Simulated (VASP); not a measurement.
A convergence study with VASP on MnAs (NiAs type): one setting is varied, all else stays as given below, so the limit is that of these other settings.

```xyz
4
Lattice="1.8600 -3.2216 0.0000 1.8600 3.2216 0.0000 0.0000 0.0000 5.7000" Properties=species:S:1:pos:R:3 pbc="T T T"
Mn     0.0000     0.0000     2.8500
Mn     0.0000     0.0000     0.0000
As     1.8600     1.0739     1.4250
As     1.8600    -1.0739     4.2750
```
Starting moments (μB, in the order of the record's atoms Mn Mn As As): 3.6 3.6 0.0 0.0.

Method: PBE GGA, VASP's PBE PAW potentials (set 64) (plane waves; VASP 6.6.1). The tightest run used: 550 eV cut-off, 19×19×10 Γ-centred mesh, tetrahedra with Blöchl corrections, potentials Mn_pv As.

The moments were started parallel, and other spin orders were not tried in this run.

Question: The settings run are 3×3×2 mesh; 4×4×2 mesh; 5×5×3 mesh; 6×6×3 mesh; 7×7×4 mesh; 8×8×4 mesh; 9×9×5 mesh; 10×10×5 mesh; 11×11×6 mesh; 12×12×7 mesh; 13×13×7 mesh; 14×14×8 mesh; 15×15×8 mesh; 16×16×9 mesh; 17×17×9 mesh; 18×18×10 mesh; 19×19×10 mesh. From which on does the stress (every component) stay within 0.2 GPa of the tightest run?

Answer: From 9×9×5 mesh on: it is off by 0.14 there and by no more than 0.2 in any finer run, while 8×8×4 mesh is off by 0.25.
```json
[
 {"setting": "3×3×2 mesh", "E (eV/atom)": "-7.0361", "pressure (GPa)": "-5.98", "moment (μB)": "6.038", "irreducible k-points": "6", "difference judged (GPa)": "2.62"},
 {"setting": "4×4×2 mesh", "E (eV/atom)": "-7.0541", "pressure (GPa)": "-4.27", "moment (μB)": "6.296", "irreducible k-points": "8", "difference judged (GPa)": "0.67"},
 {"setting": "5×5×3 mesh", "E (eV/atom)": "-7.0520", "pressure (GPa)": "-4.28", "moment (μB)": "6.292", "irreducible k-points": "10", "difference judged (GPa)": "0.54"},
 {"setting": "6×6×3 mesh", "E (eV/atom)": "-7.0450", "pressure (GPa)": "-4.44", "moment (μB)": "6.166", "irreducible k-points": "14", "difference judged (GPa)": "0.92"},
 {"setting": "7×7×4 mesh", "E (eV/atom)": "-7.0546", "pressure (GPa)": "-3.68", "moment (μB)": "6.324", "irreducible k-points": "24", "difference judged (GPa)": "0.12"},
 {"setting": "8×8×4 mesh", "E (eV/atom)": "-7.0541", "pressure (GPa)": "-3.60", "moment (μB)": "6.338", "irreducible k-points": "30", "difference judged (GPa)": "0.25"},
 {"setting": "9×9×5 mesh", "E (eV/atom)": "-7.0548", "pressure (GPa)": "-3.90", "moment (μB)": "6.302", "irreducible k-points": "36", "difference judged (GPa)": "0.14"},
 {"setting": "10×10×5 mesh", "E (eV/atom)": "-7.0550", "pressure (GPa)": "-3.94", "moment (μB)": "6.298", "irreducible k-points": "42", "difference judged (GPa)": "0.18"},
 {"setting": "11×11×6 mesh", "E (eV/atom)": "-7.0536", "pressure (GPa)": "-3.73", "moment (μB)": "6.324", "irreducible k-points": "64", "difference judged (GPa)": "0.08"},
 {"setting": "12×12×7 mesh", "E (eV/atom)": "-7.0539", "pressure (GPa)": "-3.77", "moment (μB)": "6.319", "irreducible k-points": "76", "difference judged (GPa)": "0.02"},
 {"setting": "13×13×7 mesh", "E (eV/atom)": "-7.0535", "pressure (GPa)": "-3.75", "moment (μB)": "6.319", "irreducible k-points": "84", "difference judged (GPa)": "0.05"},
 {"setting": "14×14×8 mesh", "E (eV/atom)": "-7.0534", "pressure (GPa)": "-3.74", "moment (μB)": "6.317", "irreducible k-points": "120", "difference judged (GPa)": "0.06"},
 {"setting": "15×15×8 mesh", "E (eV/atom)": "-7.0534", "pressure (GPa)": "-3.77", "moment (μB)": "6.313", "irreducible k-points": "135", "difference judged (GPa)": "0.02"},
 {"setting": "16×16×9 mesh", "E (eV/atom)": "-7.0534", "pressure (GPa)": "-3.78", "moment (μB)": "6.313", "irreducible k-points": "150", "difference judged (GPa)": "0.03"},
 {"setting": "17×17×9 mesh", "E (eV/atom)": "-7.0534", "pressure (GPa)": "-3.79", "moment (μB)": "6.311", "irreducible k-points": "165", "difference judged (GPa)": "0.04"},
 {"setting": "18×18×10 mesh", "E (eV/atom)": "-7.0533", "pressure (GPa)": "-3.79", "moment (μB)": "6.311", "irreducible k-points": "222", "difference judged (GPa)": "0.00"},
 {"setting": "19×19×10 mesh", "E (eV/atom)": "-7.0533", "pressure (GPa)": "-3.79", "moment (μB)": "6.312", "irreducible k-points": "240", "difference judged (GPa)": "0.00"}
]
```

The compound is MnAs in the NiAs type structure. The cell was not relaxed at this level.
